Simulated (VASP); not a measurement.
These are r2SCAN meta-GGA, VASP's PBE PAW potentials (set 64) (plane waves; VASP 6.6.1) values and carry that method's errors.

The input files of a VASP run:

**KPOINTS**
```
Automatic mesh
0
Gamma
14 14 7
0 0 0
```

### POSCAR
```
Pt
1
    2.7379149308     0.0000000083    -0.0000000000
   -1.3689579511     2.3711037326     0.0000000000
    0.0000000000     0.0000000000     4.7534408628
Pt
2
Direct
  0.3333330000   0.6666670000   0.2500000000
  0.6666670000   0.3333330000   0.7500000000
```

INCAR:
```
SYSTEM = Pt
PREC = Accurate
ENCUT = 400
EDIFF = 1E-6
NELM = 100
ALGO = Normal
LREAL = .FALSE.
LASPH = .TRUE.
ISMEAR = 1
SIGMA = 0.1
METAGGA = R2SCAN
LMIXTAU = .TRUE.
LMAXMIX = 6
LWAVE = .FALSE.
LCHARG = .FALSE.
IBRION = 2
ISIF = 3
NSW = 60
EDIFFG = -0.01
```

POTCAR, in this order: Pt (PBE.64 set). Program: vasp_std.

Unless said otherwise, spin-orbit coupling is left out, though it shifts the bands of the heavy elements here.

### Question
Estimate the energy per atom (σ→0) and band gap (on the k-mesh).

### Answer

| Item | Result |
|---|---|
| energy per atom (σ→0) | -51.442 eV/atom |
| band gap (on the k-mesh) | none (metal, semimetal or under 0.01 eV) |

File OSZICAR:
```
...
DAV:   1    -0.102884579110E+03   -0.32339E-03   -0.18432E-02  2910   0.114E+00    0.888E-02
DAV:   2    -0.102884276629E+03    0.30248E-03   -0.22654E-04  2934   0.140E-01    0.388E-02
DAV:   3    -0.102884284028E+03   -0.73984E-05   -0.12061E-04  2898   0.918E-02    0.137E-02
DAV:   4    -0.102884291879E+03   -0.78513E-05   -0.15514E-05  2862   0.393E-02    0.774E-03
DAV:   5    -0.102884290269E+03    0.16101E-05   -0.65405E-06  2760   0.290E-02    0.225E-03
DAV:   6    -0.102884296012E+03   -0.57432E-05   -0.40781E-06  2696   0.228E-02    0.120E-03
DAV:   7    -0.102884295918E+03    0.94083E-07   -0.80228E-07  1476   0.996E-03
   2 F= -.10288430E+03 E0= -.10288444E+03  d E =-.405914E-04
```

The structure was generated: Pt was put into the hcp type (P6_3/mmc), which need not be its known phase. This run relaxes it. Symmetry was kept, so distortions that lower it aren't found. The start is the result of an earlier pass.
